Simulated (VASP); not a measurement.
# Ti3Pt (I4/mmm) in VASP: single point with PBE

Aim: the single point of Ti3Pt with PBE.

Program: VASP 6.6.1. These are calculated values, not measurements. Logs are shortened: lines on timing, memory, paths and dates and some standing lists are left out, and cuts for length are marked.

## 1. The cell of the first run

Symmetry: I4/mmm, No. 139, tetragonal system. The conventional cell has a = 3.814 Å, b = 3.814 Å, c = 8.957 Å, α = 90.00°, β = 90.00°, γ = 90.00°. Within 3.6 Å of Ti (site symmetry 4/mmm) lie 4 Pt at 2.70 Å and 8 Ti at 2.94 Å. Within 3.6 Å of Ti (site symmetry -4m2) lie 8 Ti at 2.70 to 2.94 Å and 4 Pt at 2.94 Å. Within 3.6 Å of Pt (site symmetry 4/mmm) lie 12 Ti at 2.70 to 2.94 Å.

## 2. Single point, PBE

Contents of INCAR:

```
PREC = Accurate ; ENCUT = 520
EDIFF = 1E-6 ; ISMEAR = 0
SIGMA = 0.1 ; LREAL = False
LASPH = True ; NELM = 100
ALGO = Fast ; ISIF = 2
LWAVE = False ; LCHARG = False
GGA = PE ; NBANDS = 31
```

Contents of KPOINTS:

```
Automatic mesh
0
Gamma
  16 16 16
```

Contents of POSCAR:

```
Ti3Pt
1.0
   -1.9071673370      1.9071673370      4.4785326595
    1.9071673370     -1.9071673370      4.4785326595
    1.9071673370      1.9071673370     -4.4785326595
Ti Pt
3 1
Direct
    0.5000000000      0.5000000000      0.0000000000
    0.2500000000      0.7500000000      0.5000000000
    0.7500000000      0.2500000000      0.5000000000
    0.0000000000      0.0000000000      0.0000000000
```

Potentials or basis: VASP PAW PBE potentials, release 64 (Ti_sv, Pt).

The run is started by

```console
$ cat potpaw_PBE.64/Ti_sv/POTCAR potpaw_PBE.64/Pt/POTCAR > POTCAR
$ mpirun -np 1 vasp_std > vasp.out
```

OUTCAR:

```text
PREC = Accurate
   ENCUT = 520
   EDIFF = 1E-6
   ISMEAR = 0
   LREAL = False
   LASPH = True
   NELM = 100
   ISIF = 2
   GGA = PE

 ion  position               nearest neighbor table
   1  0.500  0.500  0.000-   4 2.70   4 2.70   4 2.70   4 2.70
   2  0.250  0.750  0.500-   3 2.70   3 2.70   3 2.70   3 2.70   4 2.94   4 2.94   4 2.94   4 2.94

   3  0.750  0.250  0.500-   2 2.70   2 2.70   2 2.70   2 2.70   4 2.94   4 2.94   4 2.94   4 2.94

   4  0.000  0.000  0.000-   1 2.70   1 2.70   1 2.70   1 2.70   3 2.94   2 2.94   3 2.94   2 2.94
                             3 2.94   3 2.94   2 2.94   2 2.94

  LATTYP: Found a body centered tetragonal cell.
 ALAT       =     3.8143346740
 C/A-ratio  =     2.3482641364

  Lattice vectors:

 A1 = (  -1.9071673370,   1.9071673370,   4.4785326595)
 A2 = (   1.9071673370,  -1.9071673370,   4.4785326595)
 A3 = (   1.9071673370,   1.9071673370,  -4.4785326595)

Analysis of symmetry for initial positions (statically):
=====================================================================
 Subroutine PRICEL returns:
 Original cell was already a primitive cell.

 Routine SETGRP: Setting up the symmetry group for a
 body centered tetragonal supercell.

 Subroutine GETGRP returns: Found 16 space group operations
 (whereof 16 operations were pure point group operations)
 out of a pool of 16 trial point group operations.

The static configuration has the point symmetry D_4h.

Analysis of symmetry for dynamics (positions and initial velocities):
=====================================================================
 Subroutine PRICEL returns:
 Original cell was already a primitive cell.

 Routine SETGRP: Setting up the symmetry group for a
 body centered tetragonal supercell.

 Subroutine GETGRP returns: Found 16 space group operations
 (whereof 16 operations were pure point group operations)
 out of a pool of 16 trial point group operations.

The dynamic configuration has the point symmetry D_4h.

 Subroutine INISYM returns: Found 16 space group operations
 (whereof 16 operations are pure point group operations),
 and found     1 'primitive' translations

----------------------------------------------------------------------------------------

                                     Primitive cell

  volume of cell :      65.1588

  direct lattice vectors                    reciprocal lattice vectors
    -1.907167337  1.907167337  4.478532659     0.000000000  0.262168919  0.111643710
     1.907167337 -1.907167337  4.478532659     0.262168919  0.000000000  0.111643710
     1.907167337  1.907167337 -4.478532659     0.262168919  0.262168919  0.000000000

  length of vectors
     5.227985203  5.227985203  5.227985203     0.284950628  0.284950628  0.370762842

  position of ions in fractional coordinates (direct lattice)
     0.500000000  0.500000000  0.000000000
     0.250000000  0.750000000  0.500000000
     0.750000000  0.250000000  0.500000000
     0.000000000  0.000000000  0.000000000

  ion indices of the primitive-cell ions
   primitive index   ion index
                 1           1
                 2           2
                 3           3
                 4           4

----------------------------------------------------------------------------------------

 KPOINTS: Automatic mesh

Automatic generation of k-mesh.
 Grid dimensions read from file:
 generate k-points for:   16   16   16

 Generating k-lattice:

  Cartesian coordinates                     Fractional coordinates (reciprocal lattice)
     0.000000000  0.016385557  0.006977732     0.062500000 -0.000000000  0.000000000
     0.016385557  0.000000000  0.006977732    -0.000000000  0.062500000  0.000000000
     0.016385557  0.016385557  0.000000000     0.000000000  0.000000000  0.062500000

  Length of vectors
     0.017809414  0.017809414  0.023172678

  Shift w.r.t. Gamma in fractional coordinates (k-lattice)
     0.000000000  0.000000000  0.000000000

 Subroutine IBZKPT returns following result:
 ===========================================

 Found    349 irreducible k-points:

 Following reciprocal coordinates:
            Coordinates               Weight
  0.000000  0.000000  0.000000      1.000000
  0.062500  0.000000 -0.000000      8.000000
  0.125000  0.000000 -0.000000      8.000000
  0.187500  0.000000 -0.000000      8.000000
  0.250000  0.000000 -0.000000      8.000000
  0.312500  0.000000 -0.000000      8.000000
[... 16 lines left out ...]
 -0.125000  0.062500  0.000000     16.000000
 -0.062500  0.062500  0.000000      4.000000
 [... further k-points ...]
   k-points           NKPTS =    349   k-points in BZ     NKDIM =    349   number of bands    NBANDS=     31
   number of dos      NEDOS =    301   number of ions     NIONS =      4
   total plane-waves  NPLWV =  64000
   dimension x,y,z NGX =    40 NGY =   40 NGZ =   40
   dimension x,y,z NGXF=    80 NGYF=   80 NGZF=   80
   ions per type =               3   1
   NGX,Y,Z   is equivalent  to a cutoff of  12.72, 12.72, 12.72 a.u.
   NGXF,Y,Z  is equivalent  to a cutoff of  25.44, 25.44, 25.44 a.u.
 SYSTEM =  unknown system
   PREC   = accura    normal or accurate (medium, high low for compatibility)
   ISTART =      0    job   : 0-new  1-cont  2-samecut
   ICHARG =      2    charge: 1-file 2-atom 10-const
   ISPIN  =      1    spin polarized calculation?
   LNONCOLLINEAR =      F non collinear calculations
   LSORBIT =      F    spin-orbit coupling
   LASPH  =      T    aspherical Exc in radial PAW
   ENCUT  =  520.0 eV  38.22 Ry    6.18 a.u.   9.72  9.72  9.72*2*pi/ulx,y,z
   NELM   =    100;   NELMIN=  2; NELMDL= -5     # of ELM steps
   EDIFF  = 0.1E-05   stopping-criterion for ELM
   LREAL  =      F    real-space projection
   EDIFFG = 0.1E-04   stopping-criterion for IOM
   NSW    =      0    number of steps for IOM
   IBRION =     -1    ionic relax: 0-MD 1-quasi-New 2-CG
   NFREE  =      0    steps in history (QN), initial steepest desc. (CG)
   ISIF   =      2    stress and relaxation
   ISYM   =      2    0-nonsym 1-usesym 2-fastsym
   POTIM  = 0.5000    time-step for ionic-motion
   TEBEG  =    0.0;   TEEND  =   0.0 temperature during run
   PSTRESS=    0.0 pullay stress
   NELECT =      46.0000    total number of electrons
   NUPDOWN=      -1.0000    fix difference up-down
   EMIN   =  10.00;   EMAX   =-10.00  energy-range for DOS
   EFERMI =   0.00;   METHOD = LEGACY
   ISMEAR =     0;   SIGMA  =   0.10  broadening in eV -4-tet -1-fermi 0-gaus
   EFERMI_NEDOS =   21; number of points for ismear=-14 and -15
   IALGO  =     68    algorithm
   IMIX   =      4    mixing-type and parameters
     AMIX     =   0.40;   BMIX     =  1.00
     AMIX_MAG =   1.60;   BMIX_MAG =  1.00
  volume/ion in A,a.u.               =      16.29       109.93
  Fermi-wavevector in a.u.,A,eV,Ry     =   1.457705  2.754663 28.911075  2.124904
  Thomas-Fermi vector in A             =   2.574475
   LORBIT       =      0    0 simple, 1 ext, 2 COOP (PROOUT), +10 PAW based schemes
   GGA     = PE    functional components
   LHFCALC =     F    Hartree Fock is set to
   AEXX    =    0.0000 exact exchange contribution
   IVDW    =     0    specifies the selected vdW correction
   LEPSILON=     F    determine dielectric tensor
   LRPA    =     F    only Hartree local field effects (RPA)
 non-spin polarized calculation
 RMM-DIIS sequential band-by-band and
 Gauss-broadening in eV      SIGMA  =   0.10
  energy-cutoff  :      520.00
  volume of cell :       65.16
 maximum number of plane-waves:      1776
   NGX = 19   NGY = 19   NGZ = 19

 number of electron      45.9999995 magnetization

 Free energy of the ion-electron system (eV)
  ---------------------------------------------------
  ext. energy  EPLUGINS =         0.00000000
  ---------------------------------------------------
  free energy    TOTEN  =       -31.55087140 eV

  energy without entropy =      -31.52326710  energy(sigma->0) =      -31.53706925

 E-fermi :   9.2449     XC(G=0): -12.1070

 val. band max:        9.2429042470   @ k =   0.3125   0.3125   0.1250
 cond. band min:       9.2456646287   @ k =  -0.1250  -0.4375   0.1250
 fundamental gap:      0.0027603817
 Fermi energy:         9.2449202598

 k-point     1 :       0.0000    0.0000    0.0000
  band No.  band energies     occupation
      1     -47.6317      2.00000
      2     -47.3122      2.00000
      3     -47.1325      2.00000
      4     -23.9653      2.00000
      5     -23.9015      2.00000
      6     -23.9015      2.00000
[... 23 lines left out ...]
     30      12.5787      0.00000
     31      12.9267      0.00000

 k-point     2 :       0.0625    0.0000   -0.0000
  band No.  band energies     occupation
      1     -47.6314      2.00000
      2     -47.3107      2.00000
      3     -47.1343      2.00000
      4     -23.9637      2.00000
      5     -23.9044      2.00000
      6     -23.9026      2.00000
[... 23 lines left out ...]
     30      12.7357      0.00000
     31      12.8515      0.00000

 k-point     3 :       0.1250    0.0000   -0.0000
  band No.  band energies     occupation
      1     -47.6304      2.00000
      2     -47.3061      2.00000
      3     -47.1396      2.00000
      4     -23.9586      2.00000
      5     -23.9122      2.00000
      6     -23.9052      2.00000
[... 23 lines left out ...]
     30      12.2284      0.00000
     31      12.6981      0.00000

 k-point     4 :       0.1875    0.0000   -0.0000
  band No.  band energies     occupation
      1     -47.6290      2.00000
      2     -47.2984      2.00000
      3     -47.1482      2.00000
      4     -23.9501      2.00000
      5     -23.9222      2.00000
      6     -23.9085      2.00000
[... 635 lines left out ...]
     30      11.9213      0.00000
     31      12.6617      0.00000

 k-point    23 :      -0.1250    0.0625    0.0000
  band No.  band energies     occupation
      1     -47.6304      2.00000
      2     -47.3043      2.00000
      3     -47.1413      2.00000
      4     -23.9617      2.00000
      5     -23.9110      2.00000
      6     -23.9054      2.00000
[... 23 lines left out ...]
     30      12.1794      0.00000
     31      12.8528      0.00000

 k-point    24 :      -0.0625    0.0625    0.0000
  band No.  band energies     occupation
      1     -47.6312      2.00000
      2     -47.3090      2.00000
      3     -47.1361      2.00000
      4     -23.9643      2.00000
      5     -23.9046      2.00000
      6     -23.9035      2.00000
[... 23 lines left out ...]
     30      12.3850      0.00000
     31      12.7449      0.00000

 [... further k-points ...]
[... 5 lines left out ...]
  --------------------------------------------------------------------------------------
  -------------------------------------------------------------------------------------
  Total       -0.1004238     -0.1004238     -0.1086292      0.0000000      0.0000000      0.0000000
  in kB       -2.4693004     -2.4693004     -2.6710604      0.0000000      0.0000000      0.0000000
  external PRESSURE =      -2.5365538 kB  Pullay stress =       0.0000000 kB

 VOLUME and BASIS-vectors are now :
 -----------------------------------------------------------------------------
  energy-cutoff  :      520.00
  volume of cell :       65.16
      direct lattice vectors                 reciprocal lattice vectors
    -1.907167337  1.907167337  4.478532659     0.000000000  0.262168919  0.111643710
     1.907167337 -1.907167337  4.478532659     0.262168919  0.000000000  0.111643710
     1.907167337  1.907167337 -4.478532659     0.262168919  0.262168919  0.000000000

 POSITION                                       TOTAL-FORCE (eV/Angst)
 -----------------------------------------------------------------------------------
      0.00000      0.00000      4.47853         0.000000      0.000000      0.000000
      1.90717     -0.00000      2.23927         0.000000      0.000000     -0.000000
     -0.00000      1.90717      2.23927        -0.000000     -0.000000      0.000000
      0.00000      0.00000      0.00000         0.000000      0.000000      0.000000
 -----------------------------------------------------------------------------------
    total drift:                               -0.000000     -0.000000      0.000000

  FREE ENERGIE OF THE ION-ELECTRON SYSTEM (eV)
  ---------------------------------------------------
  free  energy   TOTEN  =       -31.5508714049 eV

  energy  without entropy=      -31.5232671018  energy(sigma->0) =      -31.53706925
```

Run time: 45 min. Hardware: 1 thread of Intel Xeon Platinum 8375C at 2.90GHz (Ice Lake), shared host; peak memory 0.72 GiB.

Results:

* Free energy: -31.5509 eV
* Pressure: -0.3 GPa
* Band gap on the k mesh: zero (band 23 reaches 9.88 eV, above the bottom of band 24 at 9.00 eV)

Levels at points of the mesh, in eV from the Fermi level:
```csv
k point,band 20,band 21,band 22,band 23,band 24,band 25,band 26,band 27
"(0.00, 0.00, 0.00)",-0.76,-0.59,-0.36,-0.36,0.84,0.84,0.94,1.56
"(0.50, 0.00, 0.00)",-1.71,-1.11,-0.44,-0.17,-0.09,0.85,1.16,1.70
"(0.50, 0.50, 0.00)",-1.05,-1.05,-0.23,-0.13,0.33,0.79,0.93,1.12
"(0.50, 0.50, 0.50)",-1.67,-0.84,0.28,0.52,0.52,1.67,2.56,2.56
```

Caveat: spin-orbit coupling is left out, which moves the levels of the heavy elements.
